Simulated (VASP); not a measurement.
Calculation: PBEsol GGA, VASP's PBE PAW potentials (set 64) (plane waves; VASP).

A VASP calculation is set up with these files.

INCAR:
```
# general
SYSTEM =EuO
PREC   =Accurate
ENCUT  =600   # plane-wave cut-off (eV)
LREAL  =.FALSE.
LASPH  =.TRUE.   # aspherical one-centre terms

# electronic loop
EDIFF  =1E-7
NELM   =100
ALGO   =Normal   # blocked Davidson
LMAXMIX=6   # l cut-off of mixed one-centre charges

# smearing
ISMEAR =0
SIGMA  =0.05   # width (eV)

# functional
GGA    =PS   # PBEsol

# ions
ISIF   =2

# output
LWAVE  =.FALSE.
LCHARG =.FALSE.
```

File KPOINTS:
```
Automatic mesh
0
Gamma
8 8 8
0 0 0
```

POSCAR:
```
EuO
1
    0.0000000000     2.4488789181     2.4488789181
    2.4488789181     0.0000000000     2.4488789181
    2.4488789181     2.4488789181     0.0000000000
Eu O
1 1
Direct
  0.0000000000   0.0000000000   0.0000000000
  0.5000000000   0.5000000000   0.5000000000
```

POTCAR, in this order: Eu_2 O (PBE.64 set). Program: vasp_std.

**Question.** What will the output report for the number of irreducible k-points (NKPTS), number of bands (NBANDS), largest plane-wave count, number of space-group operations, FFT grid (NGX, NGY, NGZ)?

**Answer.** 
```json
{
 "number of irreducible k-points (NKPTS)": "29",
 "number of bands (NBANDS)": "11",
 "largest_plane_wave_count": "995",
 "number_of_space_group_operations": "48",
 "FFT grid (NGX, NGY, NGZ)": "28 × 28 × 28"
}
```

The compound is EuO in the rock salt structure. It was relaxed first, which changed the volume by -13 % and left the cell clearly smaller than that of real EuO, a miss of this setup. The 4f electrons are frozen in the core of the lanthanide potential, so 4f levels, which can set the real gap, and their magnetism are missing.
